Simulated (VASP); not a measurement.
These are LDA (Ceperley-Alder, Perdew-Zunger), VASP's LDA PAW potentials (set 64) (plane waves; VASP 6.6.1) values and carry that method's errors.

VASP ran on this input.

File KPOINTS_OPT:
```
k-points along high-symmetry lines
11
Line-mode
Reciprocal
  0.000000   0.000000   0.000000 ! GAMMA
  0.000000   0.500000   0.000000 ! X

  0.000000   0.500000   0.000000 ! X
  0.500000   0.500000   0.000000 ! M

  0.500000   0.500000   0.000000 ! M
  0.000000   0.000000   0.000000 ! GAMMA

  0.000000   0.000000   0.000000 ! GAMMA
  0.000000   0.000000   0.500000 ! Z

  0.000000   0.000000   0.500000 ! Z
  0.000000   0.500000   0.500000 ! R

  0.000000   0.500000   0.500000 ! R
  0.500000   0.500000   0.500000 ! A

  0.500000   0.500000   0.500000 ! A
  0.000000   0.000000   0.500000 ! Z

  0.000000   0.500000   0.000000 ! X
  0.000000   0.500000   0.500000 ! R

  0.500000   0.500000   0.000000 ! M
  0.500000   0.500000   0.500000 ! A
```

### POSCAR
```
SnO
3.7503210
  1.0000001033   0.0000000000   0.0000000000
  0.0000000000   1.0000001033   0.0000000000
  0.0000000000   0.0000000000   1.2127707257
Sn O
2 2
Cart
  0.5000000516   0.0000000000   0.9059183980
  0.0000000000   0.5000000516   0.3068523277
  0.5000000516   0.5000000516   0.0000000000
  0.0000000000   0.0000000000   0.0000000000
```

KPOINTS:
```
Automatic mesh
0
Gamma
9 9 8
0 0 0
```

### INCAR
```
ISIF=2   ! forces and stress, cell fixed
LCHARG=.FALSE.
LORBIT=11
PREC=Accurate
NELM=100   ! most electronic steps
LREAL=.FALSE.
LASPH=.TRUE.   ! aspherical one-centre terms
LWAVE=.TRUE.
LMAXMIX=4   ! l cut-off of mixed one-centre charges
SIGMA=0.05
ALGO=Normal   ! blocked Davidson
SYSTEM=SnO
ENCUT=520
EDIFF=1E-7
ISMEAR=0   ! Gaussian
```

POTCAR, in this order: Sn_d O (LDA.64 set). Program: vasp_std.

Output

OSZICAR:
```
       N       E                     dE             d eps       ncg     rms          rms(c)
DAV:   1     0.392145540709E+03    0.39215E+03   -0.20833E+04  3680   0.264E+03
DAV:   2     0.235766217175E+02   -0.36857E+03   -0.36194E+03  3928   0.580E+02
DAV:   3    -0.273208754987E+02   -0.50897E+02   -0.50223E+02  4336   0.191E+02
DAV:   4    -0.291699003528E+02   -0.18490E+01   -0.18471E+01  4120   0.406E+01
DAV:   5    -0.292222860946E+02   -0.52386E-01   -0.52379E-01  4624   0.693E+00    0.114E+01
DAV:   6    -0.258074181771E+02    0.34149E+01   -0.22227E+01  6088   0.522E+01    0.480E+00
DAV:   7    -0.257707217420E+02    0.36696E-01   -0.20780E+00  4160   0.976E+00    0.248E+00
DAV:   8    -0.257430998789E+02    0.27622E-01   -0.51190E-01  5488   0.531E+00    0.958E-01
DAV:   9    -0.257211198229E+02    0.21980E-01   -0.13807E-01  5608   0.389E+00    0.226E-01
DAV:  10    -0.257223873597E+02   -0.12675E-02   -0.16038E-02  5336   0.116E+00    0.180E-01
DAV:  11    -0.257216081710E+02    0.77919E-03   -0.42048E-03  5624   0.668E-01    0.208E-02
DAV:  12    -0.257216594337E+02   -0.51263E-04   -0.53052E-04  3816   0.143E-01    0.307E-02
DAV:  13    -0.257216534874E+02    0.59463E-05   -0.25391E-05  5744   0.608E-02    0.109E-02
DAV:  14    -0.257216528432E+02    0.64422E-06   -0.62674E-06  5400   0.188E-02    0.160E-03
DAV:  15    -0.257216528026E+02    0.40575E-07   -0.81845E-07  4256   0.698E-03
   1 F= -.25721653E+02 E0= -.25721214E+02  d E =-.876660E-03
       N       E                     dE             ncg
       N       E                     dE             ncg
```

**OUTCAR**
```
------------------------ aborting loop because EDIFF is reached ----------------------------------------
  FORCE on cell =-STRESS in cart. coord.  units (eV):
  Direction    XX          YY          ZZ          XY          YZ          ZX
  --------------------------------------------------------------------------------------
  Total        0.5421578      0.5421578      0.5349962      0.0000000     -0.0000000      0.0000000
  in kB       13.5785124     13.5785124     13.3991485      0.0000000     -0.0000000      0.0000000
  external PRESSURE =      13.5187244 kB  Pullay stress =       0.0000000 kB
  volume of cell :       63.97
      direct lattice vectors                 reciprocal lattice vectors
     3.750321387  0.000000000  0.000000000     0.266643814  0.000000000  0.000000000
     0.000000000  3.750321387  0.000000000     0.000000000  0.266643814  0.000000000
     0.000000000  0.000000000  4.548279521     0.000000000  0.000000000  0.219863356
 POSITION                                       TOTAL-FORCE (eV/Angst)
 -----------------------------------------------------------------------------------
      1.87516      0.00000      3.39748        -0.000000      0.000000     -0.000888
      0.00000      1.87516      1.15079        -0.000000      0.000000      0.000888
      1.87516      1.87516      0.00000         0.000000      0.000000      0.000000
      0.00000      0.00000      0.00000        -0.000000      0.000000      0.000000
 -----------------------------------------------------------------------------------
    total drift:                                0.000000      0.000000     -0.000000
  FREE ENERGIE OF THE ION-ELECTRON SYSTEM (eV)
  ---------------------------------------------------
  free  energy   TOTEN  =       -25.7216528026 eV

  energy  without entropy=      -25.7207761428  energy(sigma->0) =      -25.72121447

 total charge

# of ion       s       p       d       tot
------------------------------------------
    1        1.247   0.859  10.098  12.203
    2        1.247   0.859  10.098  12.203
    3        1.567   3.435   0.000   5.002
    4        1.567   3.435   0.000   5.002
--------------------------------------------------
tot          5.628   8.588  20.195  34.411
```
(Selected blocks of OUTCAR.)

The compound is SnO in the litharge structure. This cell is one point of a volume scan, at 0.97 of the reference volume.
